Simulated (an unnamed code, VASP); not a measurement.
# WSO (2H-WOS 4 layers, 2H (AA')) in two plane-wave programs, part 2 of 3

Aim: how closely do two programs agree when they are given the same cell, functional and k mesh? The cell is taken from a series of runs on this material, whose earlier steps may have relaxed, scaled, displaced or heated it; both programs get it as it stands.

VASP 6.6.1 and the unnamed code.

So far: Set-up; VASP: single point, PBEsol with D3(BJ).

**3. The unnamed code: single point, PBEsol with D3(BJ)**

Level of this step: the unnamed code beside VASP: Kohn-Sham DFT, plane waves, PBEsol with D3(BJ) (unnamed code).

The unnamed code runs on its default PAW (the set named soft_2) files.

The same cell, functional, mesh and smearing now go to the unnamed code, which takes its cutoff from its data sets.

The input, input.yaml:

```yaml
crystal:
  lattice:
    - [2.9551627573, 0.0, 0.0]
    - [-1.4775813787, 2.5592460202, 0.0]
    - [0.0, 0.0, 37.1113766605]
  atoms:
    - { symbol: S, position: [0.3333333333, 0.6666666667, 0.2425132348] }
    - { symbol: W, position: [0.0, 0.0, 0.2865279898] }
    - { symbol: O, position: [0.3333333333, 0.6666666667, 0.3180052108] }
    - { symbol: S, position: [0.0, 0.0, 0.3892914847] }
    - { symbol: W, position: [0.3333333333, 0.6666666667, 0.4331683754] }
    - { symbol: O, position: [0.0, 0.0, 0.4646554169] }
    - { symbol: S, position: [0.3333333333, 0.6666666667, 0.5356921294] }
    - { symbol: W, position: [0.0, 0.0, 0.5795682401] }
    - { symbol: O, position: [0.3333333333, 0.6666666667, 0.6110365904] }
    - { symbol: S, position: [0.0, 0.0, 0.6823394351] }
    - { symbol: W, position: [0.3333333333, 0.6666666667, 0.7262672939] }
    - { symbol: O, position: [0.0, 0.0, 0.7574867652] }
kpoints:
  mp_grid: { grid: [18, 18, 1] }
  band_path:
    path: [[0, 0, 0], [0.5, 0, 0], [0.33333333, 0.33333333, 0], [0, 0, 0]]
    npoints: 16
hamiltonian:
  xc: pbesol
  dispersion: d3bj
scf:
  occupations: { method: fermi_dirac, width: 0.02585 }
  convergence: { dr2_threshold: 1.0e-10 }
efield:
  axis: 3
  dipole_correction: true
  ramp_position: 0.97
  ramp_width: 0.06
  amplitude: 0
output:
  dos: { projected: true, e_range: [-6, 5] }
  bader: true
  write_potential: true
  write_density: true
  volumetric_format: npy
  elf: true
```

Started as:

```console
dft run input.yaml --threads 4 --pin off --max-ram 12288MiB --backend cpu --events-out ev --progress --plain --runs-dir out
```

Numbers of over 12 decimals in the logs are rounded to 6 here.

The program printed:

```text
Engine: dft, aarch64-unknown-linux-gnu
Pseudopotentials: kind: paw
Pseudopotential: S, paw, valence charge 6, recommended cutoff 420 eV (normal), S.paw
Pseudopotential: W, paw, valence charge 14, recommended cutoff 420 eV (normal), W.paw
Pseudopotential: O, paw, valence charge 6, recommended cutoff 420 eV (normal), O.paw
Functional definition: PBEsol
  exchange = pbesol_x
  correlation = pbesol_c
Crystal: 12 atoms, lattice volume = 280.673 Å³
Basis set: ecut = 420 eV, 5381 PW (Γ)
Bands: 64, of which v1, the nominal top of the filled ones, is band 52 counted from 1 (51 counted from 0)
Symmetry: 6 space group operations
Space group: P3m1 (ITA 156), of the structure as read, at distance tolerance 6.5e-5 Å
k-points: 37 of 324 (time reversal used)
Non-local potential: S, projectors of the file, l = 0: 2, l = 1: 2, l = 2: 2
Non-local potential: W, projectors of the file, l = 0: 3, l = 1: 2, l = 2: 2, l = 3: 1
Non-local potential: O, projectors of the file, l = 0: 2, l = 1: 2, l = 2: 1
PAW form: soft (Blöchl's): semilocal exchange-correlation on the pseudo side does not see the compensation charge
PAW frozen core: S, regenerated for the run's functional, and the local potential with it (the file was generated under x = pbe(κ = 0.804, μ = 0.219515), c = pbe(β = 0.066725))
PAW frozen core: W, regenerated for the run's functional, and the local potential with it (the file was generated under x = pbe(κ = 0.804, μ = 0.219515), c = pbe(β = 0.066725))
PAW frozen core: O, regenerated for the run's functional, and the local potential with it (the file was generated under x = pbe(κ = 0.804, μ = 0.219515), c = pbe(β = 0.066725))
PAW one-centre angular grid: S, 110 points (default); XC on 64 Gauss nodes
PAW one-centre angular grid: W, 590 points (default); XC on 64 Gauss nodes
PAW one-centre angular grid: O, 110 points (default); XC on 64 Gauss nodes
Initial density: superposition of atomic densities (neutral atoms: chi_scale 0, normalization atom), corrected by the library's trained network
Initial wavefunctions: pseudopotential atomic-orbital guess
Functional: x = pbesol(κ = 0.804, μ = 0.123457), c = pbesol(β = 0.046)
SCF iter   1: F=—  HF=-46818.999386 eV  |F-HF|=—  |Δ(HF+E_count)|=         —  Δρ=1.37e-2  dr2=1.49e0  ethr=1.77e-3  p=0.025 e·Å  D=1.62e-2 V/Å  ΔV_dip=-0.60 eV  dr2_dipole=7.82e-1  V_vac-E_F(+/−)=4.73/5.33 eV  ⟨swp⟩=9.1  Hψ=12466  notcnv=0  defer=12
efield: sawtooth ramp at fractional position 0.9700 (set: `efield.ramp_position`, or a place that a band, a saddle search or an elastic batch's reference lends), width 0.0600; the density the first Hamiltonian is built on has a dipole p = 0.025 e·Å; the dipole correction subtracts the counter field D = 1.62e-2 V/Å, which shifts the + side's vacuum level by -0.60 eV against the − side's; the planar-averaged density in the ramp window peaks in size at 2.2e-5 e/Å³
preconditioner: auto → LDOS  [insulator: Δε(μ)=0.094 eV  Ē_g=9.835 eV  σ=0.026 eV  W_gap=0.66  n_scr=26 (ndim 8)  ℏωp=18.8 eV  f_vac=0.414  D(μ)=0.51/eV (n_scr^D=6)  ε∞_Penn≈4.7  β→1.0]
SCF iter   2: F=—  HF=-46819.562570 eV  |F-HF|=—  |Δ(HF+E_count)|=   5.63e-1  Δρ=2.98e-2  dr2=4.02e0  ethr=1.43e-3  p=-0.010 e·Å  D=-6.47e-3 V/Å  ΔV_dip=0.24 eV  dr2_dipole=4.36e-1  V_vac-E_F(+/−)=4.28/4.04 eV  ⟨swp⟩=3.1  Hψ=4574  notcnv=0  defer=193
preconditioner: auto → Resta (q_TF=auto, 2.312 Å⁻¹)  ε∞=4.3  [insulator: Δε(μ)=0.661 eV  Ē_g=10.285 eV  σ=0.026 eV  W_gap=1.00  n_scr=26 (ndim 8)  ℏωp=18.8 eV  f_vac=0.413  D(μ)=0.00/eV (n_scr^D=0)  ε∞_Penn≈4.3  vacuum switching on, ρ_ref=7.7e-3 e/Å³  β→0.5]
SCF iter   3: F=—  HF=-46819.023684 eV  |F-HF|=—  |Δ(HF+E_count)|=   5.39e-1  Δρ=1.72e-2  dr2=1.52e0  ethr=1.43e-3  p=-0.060 e·Å  D=-3.90e-2 V/Å  ΔV_dip=1.45 eV  dr2_dipole=2.12e-1  V_vac-E_F(+/−)=5.09/3.64 eV  ⟨swp⟩=3.2  Hψ=4730  notcnv=0  defer=162
SCF iter   4: F=—  HF=-46818.805588 eV  |F-HF|=—  |Δ(HF+E_count)|=   2.18e-1  Δρ=6.99e-3  dr2=6.27e0  ethr=1.43e-3  p=-0.175 e·Å  D=-1.13e-1 V/Å  ΔV_dip=4.20 eV  dr2_dipole=6.17e0  V_vac-E_F(+/−)=7.26/3.06 eV  ⟨swp⟩=3.5  Hψ=4714  notcnv=0  defer=208  recentre
SCF iter   5: F=—  HF=-46818.809032 eV  |F-HF|=—  |Δ(HF+E_count)|=   3.44e-3  Δρ=6.64e-3  dr2=4.61e-1  ethr=1.43e-3  p=-0.064 e·Å  D=-4.10e-2 V/Å  ΔV_dip=1.52 eV  dr2_dipole=3.02e-1  V_vac-E_F(+/−)=5.38/3.86 eV  ⟨swp⟩=2.2  Hψ=3016  notcnv=0  defer=146
SCF iter   6: F=—  HF=-46818.761172 eV  |F-HF|=—  |Δ(HF+E_count)|=   4.79e-2  Δρ=2.26e-3  dr2=2.88e-1  ethr=4.43e-4  p=-0.080 e·Å  D=-5.18e-2 V/Å  ΔV_dip=1.92 eV  dr2_dipole=2.73e-1  V_vac-E_F(+/−)=5.68/3.75 eV  ⟨swp⟩=2.2  Hψ=3058  notcnv=0  defer=194
SCF iter   7: F=—  HF=-46818.715087 eV  |F-HF|=—  |Δ(HF+E_count)|=   4.61e-2  Δρ=1.17e-3  dr2=1.76e-1  ethr=2.77e-4  p=-0.121 e·Å  D=-7.83e-2 V/Å  ΔV_dip=2.90 eV  dr2_dipole=1.72e-1  V_vac-E_F(+/−)=6.21/3.30 eV  ⟨swp⟩=3.3  Hψ=4937  notcnv=0  defer=186
[...]
SCF iter  13: F=—  HF=-46818.700843 eV  |F-HF|=—  |Δ(HF+E_count)|=   1.31e-5  Δρ=1.95e-5  dr2=3.84e-5  ethr=4.88e-8  p=-0.140 e·Å  D=-9.04e-2 V/Å  ΔV_dip=3.36 eV  dr2_dipole=3.48e-5  V_vac-E_F(+/−)=6.46/3.11 eV  ⟨swp⟩=1.7  Hψ=2296  notcnv=0  defer=132
SCF iter  14: F=—  HF=-46818.700844 eV  |F-HF|=—  |Δ(HF+E_count)|=   8.21e-7  Δρ=1.20e-5  dr2=1.11e-5  ethr=3.69e-8  p=-0.140 e·Å  D=-9.02e-2 V/Å  ΔV_dip=3.35 eV  dr2_dipole=1.04e-5  V_vac-E_F(+/−)=6.46/3.11 eV  ⟨swp⟩=1.0  Hψ=2225  notcnv=0  defer=132
SCF iter  15: F=—  HF=-46818.700848 eV  |F-HF|=—  |Δ(HF+E_count)|=   4.44e-6  Δρ=4.08e-6  dr2=6.25e-7  ethr=1.07e-8  p=-0.140 e·Å  D=-9.02e-2 V/Å  ΔV_dip=3.35 eV  dr2_dipole=6.47e-7  V_vac-E_F(+/−)=6.46/3.11 eV  ⟨swp⟩=1.1  Hψ=2223  notcnv=0  defer=132
SCF iter  16: F=—  HF=-46818.700749 eV  |F-HF|=—  |Δ(HF+E_count)|=   9.93e-5  Δρ=3.98e-6  dr2=9.40e-8  ethr=6.01e-10  p=-0.140 e·Å  D=-9.03e-2 V/Å  ΔV_dip=3.35 eV  dr2_dipole=3.42e-9  V_vac-E_F(+/−)=6.46/3.11 eV  ⟨swp⟩=2.2  Hψ=3341  notcnv=0  defer=132
SCF iter  17: F=—  HF=-46818.700749 eV  |F-HF|=—  |Δ(HF+E_count)|=   1.01e-8  Δρ=1.18e-6  dr2=3.03e-8  ethr=9.04e-11  p=-0.140 e·Å  D=-9.03e-2 V/Å  ΔV_dip=3.35 eV  dr2_dipole=1.39e-8  V_vac-E_F(+/−)=6.46/3.11 eV  ⟨swp⟩=2.2  Hψ=3439  notcnv=0  defer=132
SCF iter  18: F=—  HF=-46818.700749 eV  |F-HF|=—  |Δ(HF+E_count)|=   1.22e-9  Δρ=3.95e-7  dr2=2.95e-9  ethr=2.91e-11  p=-0.140 e·Å  D=-9.03e-2 V/Å  ΔV_dip=3.35 eV  dr2_dipole=1.40e-9  V_vac-E_F(+/−)=6.46/3.11 eV  ⟨swp⟩=2.1  Hψ=2726  notcnv=0  defer=132
SCF iter  19: F=—  HF=-46818.700749 eV  |F-HF|=—  |Δ(HF+E_count)|=  2.11e-10  Δρ=2.07e-7  dr2=8.62e-10  ethr=2.83e-12  p=-0.140 e·Å  D=-9.03e-2 V/Å  ΔV_dip=3.35 eV  dr2_dipole=6.74e-10  V_vac-E_F(+/−)=6.46/3.11 eV  ⟨swp⟩=2.6  Hψ=3317  notcnv=0  defer=132
SCF iter  20: F=-46818.700749 eV  HF=-46818.700749 eV  |F-HF|=1.16e-10  |Δ(HF+E_count)|=  3.64e-11  Δρ=1.05e-7  dr2=4.74e-11  ethr=1.00e-12  p=-0.140 e·Å  D=-9.03e-2 V/Å  ΔV_dip=3.35 eV  dr2_dipole=3.13e-14  V_vac-E_F(+/−)=6.46/3.11 eV  ⟨swp⟩=13.8  Hψ=10492  notcnv=0
SCF 1 converged in 20 iterations: F = -46818.700749 eV  dr2 = 4.74e-11
  greatest PAW one-centre occupation: 1.000 electrons in one spin orbital (limit 2), on the W atom at site 10 (counted from 0), in its partial waves of l = 0
NSCF: frozen V_eff on 49 k-points
efield: sawtooth ramp at fractional position 0.9700 (kept from the solve that this one continues, or follows in the run), width 0.0600; the density the first Hamiltonian is built on has a dipole p = -0.140 e·Å; the dipole correction subtracts the counter field D = -9.03e-2 V/Å, which shifts the + side's vacuum level by +3.35 eV against the − side's; the planar-averaged density in the ramp window peaks in size at 1.2e-6 e/Å³
WARN: The output density's exchange-correlation potential varies sharply where the density is thin. Do not read a vacuum level from v_tot or v_xc, or from such a field of the output density. On a cell that repeats whose density bears no net charge and no dipole along the vacuum's axis use v_es (v_loc + v_h of the components); under efield.dipole_correction with no amplitude use v_es + v_field, which holds any externa [...]
SCF converged after 20 iterations
Free energy (F): -46818.700749 eV
Harris-Foulkes:  -46818.700749 eV  (|F-HF|=1.16e-10)
Internal energy: -46818.697904 eV  (E = F + TS)
E sigma→0 (E₀):  -46818.699327 eV
Entropy (-TS):   -0.002844 eV (-0.237 meV/atom)
Fermi energy:    6.259378 eV
Dipole field:    D = -0.090272 V/Å  (p = -0.140020 e·Å, saw-weighted, corrected)
Work function:   Φ+ = 6.4589 eV   Φ− = 3.1088 eV
Levels:          The Fermi level and band energies are counted from a zero that moves with the ramp; work functions are not
--- Per-component energies (eV) ---
  E_band       = -1484.317846
  E_kinetic    = 2942.047468
  E_local      = -150994.315972  (includes V_loc(G=0)·N_el)
  E_nonlocal   = 317.656100
  E_hartree    = 74301.958232
  E_xc         = -1742.223100
  E_vxc        = -1684.913520  (∫ρ·V_xc dr)
  E_paw        = -36688.870602  (= ΣΔE_a)
  E_vpaw       = -669.947350  (= ΣTr[D̂ρ^β])
  E_aug_tail   = 0.009539  (compensation charges beyond the density's cutoff)
  E_efield     = 0.006320  (sawtooth field / dipole correction)
  E_vefield    = 1.230632  (∫n·V_field dr)
  E_ewald      = 65047.175663
  E_disp       = -3.417670  (pairwise vdW)
  E_core_change = 1.276118  (= ΣΔE_core)
  E_smearing   = -0.002844  (= −TS)
  E_closure    = 0.000000  (closes the sum)
  Σ components = -46818.700749   (vs F -46818.700749, Δ=0.00e0)
--- Band table (eV; the first three rows and the last of 37) ---
  k-point 0: bands = [... 48 lower, 4.4215, 5.1437, 5.7284, 6.4123, 6.8968, 6.8968, 7.4796, 7.4796, ... 8 higher]
  k-point 1: bands = [... 48 lower, 4.3703, 5.0597, 5.6393, 6.3224, 6.8618, 6.9080, 7.4544, 7.4708, ... 8 higher]
  k-point 2: bands = [... 48 lower, 4.1748, 4.8042, 5.3799, 6.0747, 6.7677, 6.9095, 7.2467, 7.4259, ... 8 higher]
  k-point 36: bands = [... 48 lower, 3.5334, 4.1268, 4.6985, 5.3622, 6.2315, 6.8198, 7.3916, 7.6005, ... 8 higher]
--- Bader charges: 12 sites ---
  site symbol  charge [e]  shift [e]
     0      S     -0.6177     0.0031
     1      W      1.6416     0.0033
     2      O     -1.0659     0.0002
     3      S     -0.5784     0.0033
     4      W      1.6443     0.0035
     5      O     -1.0666     0.0002
     6      S     -0.5779     0.0033
     7      W      1.6455     0.0035
     8      O     -1.0650     0.0002
     9      S     -0.5822     0.0033
    10      W      1.6637     0.0034
    11      O     -1.0413     0.0002
  estimated error of the sums over rays = 4.4e-4 e
```

The job ended after 86 s (4 threads of Arm Neoverse V1, shared host; peak memory 1.1 GiB).

Reading the cycles: dr2 is the Hartree energy of the density residual (eV), the measure of convergence; HF is the Harris–Foulkes estimate of the energy, which meets the free energy F at convergence.

**4. Side by side**

Known differences besides the potentials themselves: the data sets hold 104 valence electrons in the unnamed code (on its default PAW (the set named soft_2) files) and 72 in VASP; the cutoff is 420 eV in the unnamed code and 520 eV in VASP; the unnamed code makes its cores anew for this functional, VASP keeps those of its PBE data sets. Total energies have different zeros and are not compared.

Both answers:

```csv
quantity,unnamed code,VASP,difference
"work function, lower of the two faces (eV)",3.11,3.08,+0.03
"work function, higher of the two faces (eV)",6.46,6.57,-0.11
```

VASP's last cycles still show a density residual of 2e-03, so its state may not be settled. Where the cell holds vacuum, a pressure given here is an average over it and none of the material.

**5. VASP: single point, PBE, spin-orbit coupling**

With cell and atoms fixed, the geometry can't cause a difference; cores, projectors, grids and the points listed under the comparison can.

The input, INCAR:

```
SYSTEM = WSO
PREC = Accurate
ENCUT = 520
EDIFF = 1E-06
NELM = 200
ISMEAR = -1
SIGMA = 0.02585
LREAL = .FALSE.
ALGO = Normal
GGA = PE
LNONCOLLINEAR = .TRUE.
MAGMOM = 0 0 0 0 0 0 0 0 0 0 0 0 0 0 0 0 0 0 0 0 0 0 0 0 0 0 0 0 0 0 0 0 0 0 0 0
NBANDS = 96
GGA_COMPAT = .FALSE.
LASPH = .TRUE.
LSORBIT = .TRUE.
LMAXMIX = 4
LORBIT = 11
LWAVE = .FALSE.
LCHARG = .FALSE.
ISIF = 2
LDIPOL = .TRUE.
IDIPOL = 3
DIPOL = 0.5 0.5 0.502
LVHAR = .TRUE.
NELMDL = -8
KPAR = 2
```

The input, POSCAR:

```
WSO
1.0
    2.9551627573      0.0000000000      0.0000000000
   -1.4775813787      2.5592460202      0.0000000000
    0.0000000000      0.0000000000     37.1113766605
S W O
4 4 4
Direct
    0.3333333333      0.6666666667      0.2425132348
    1.0000000000      0.0000000000      0.3892914847
    0.3333333333      0.6666666667      0.5356921294
    1.0000000000      0.0000000000      0.6823394351
    1.0000000000      0.0000000000      0.2865279898
    0.3333333333      0.6666666667      0.4331683754
    1.0000000000      0.0000000000      0.5795682401
    0.3333333333      0.6666666667      0.7262672939
    0.3333333333      0.6666666667      0.3180052108
    1.0000000000      0.0000000000      0.4646554169
    0.3333333333      0.6666666667      0.6110365904
    1.0000000000      0.0000000000      0.7574867652
```

The input, KPOINTS:

```
Automatic mesh
0
Gamma
12 12 1
0 0 0
```

Potentials, in the order of the species: S, W and O (PBE family, release 64).

Started as:

```console
mpirun -np 2 vasp_ncl
```

The program printed:

```text
[banner, memory and clock lines left out]
running    2 mpi-ranks, on    1 nodes
[...]
LDA part: xc-table for (Slater+PW92), standard interpolation
 POSCAR, INCAR and KPOINTS ok, starting setup
[...]
entering main loop
       N       E                     dE             d eps       ncg     rms          rms(c)
DAV:   1     0.543681143608E+03    0.54368E+03   -0.32267E+04  6144   0.130E+03
DAV:   2    -0.458696399936E+02   -0.58955E+03   -0.56006E+03  7680   0.326E+02
DAV:   3    -0.113162669383E+03   -0.67293E+02   -0.66281E+02  7288   0.109E+02
DAV:   4    -0.115629624926E+03   -0.24670E+01   -0.24423E+01  7952   0.205E+01
[...]
DAV:  42    -0.103905550992E+03   -0.39481E-04   -0.19735E-05  8080   0.489E-02    0.273E-02
DAV:  43    -0.103905513151E+03    0.37842E-04   -0.66490E-06  7176   0.225E-02    0.138E-02
DAV:  44    -0.103905513127E+03    0.23691E-07   -0.22277E-06  6144   0.652E-03
   1 F= -.10390551E+03 E0= -.10390392E+03  d E =-.319255E-02  mag=    -0.0000     0.0000    -0.0000
```

Hardware: 2 MPI ranks of AMD EPYC 9R45 (Zen 5), shared host.

(Continued in part 3 of 3.)

[Lines on the potential files, build, host, timing and source positions are cut from VASP's logs without a mark.]

[Logs are printed without paths, hosts, clocks, repeated set-up lines and the standing remarks that a program may print on its own settings, such as how far it seeks lower states.]

[Hosts, paths, dates, database ids (printed as entryN), source tags and the programs' standing remarks are cut or masked in the printed files.]

[VASP runs that did not converge can be left out without a line of their own.]
